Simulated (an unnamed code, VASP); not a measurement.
**CuP: VASP beside the unnamed code**

```
Cu P
1.0
     3.82557    0.00000    0.00000
    -1.91278    3.31304    0.00000
     0.00000    0.00000   31.59486
Cu P
2 2
Direct
  0.00000 0.00000 0.24073
  0.33333 0.66667 0.32899
  0.66667 0.33333 0.25054
  0.66667 0.33333 0.31917
```

Alike in both runs: functional PBE; dispersion D3(BJ); k mesh 6 × 6 × 1; occupations gaussian, width 0.1 eV; no spin polarisation.

The unnamed code relaxed the structure, and its values are those at the end. VASP's run is a single point on that final structure, the one shown.

```csv
,VASP,unnamed code
version,VASP 6.6.1,unnamed code
potentials or method,"VASP PAW PBE potentials, release 64 (Cu, P)","scalar-relativistic, plane waves, PAW"
plane-wave cutoff (eV),520,420
valence electrons in the cell,32,48
```

The unnamed code gave:

```
gap on the k mesh at the Fermi level (eV) : none
rms of the force components (eV/Å)        : 0.003
```

Question: Which values does VASP return?

Answer: gap on the k mesh at the Fermi level (eV): none; rms of the force components (eV/Å): 0.022.

A gap of «none» marks a metal or a gap that the smearing closes. With one functional, cell and mesh, what is left measures potentials, basis and numerics. The two sets of potentials don't hold the same shells in valence. The unnamed code warned: «slab_cell_height_set».

How long it took:

|  | VASP | unnamed code |
| --- | --- | --- |
| wall time | not given | 200 s |
| run on | 1 core | 1 thread |
| processor | Intel Xeon Platinum 8375C (Ice Lake) | Arm Neoverse N1 |
| launch command | `mpirun -np 1 vasp_std > vasp.out` | `dft run input.yaml --threads 1 --pin off --max-ram 2560MiB --backend cpu --events-out ev --progress --plain --runs-dir out` |

Each run was timed once on a host shared with other jobs, which can slow it. The unnamed code's time covers its whole relaxation, of 10 steps. The unnamed code was a development build.
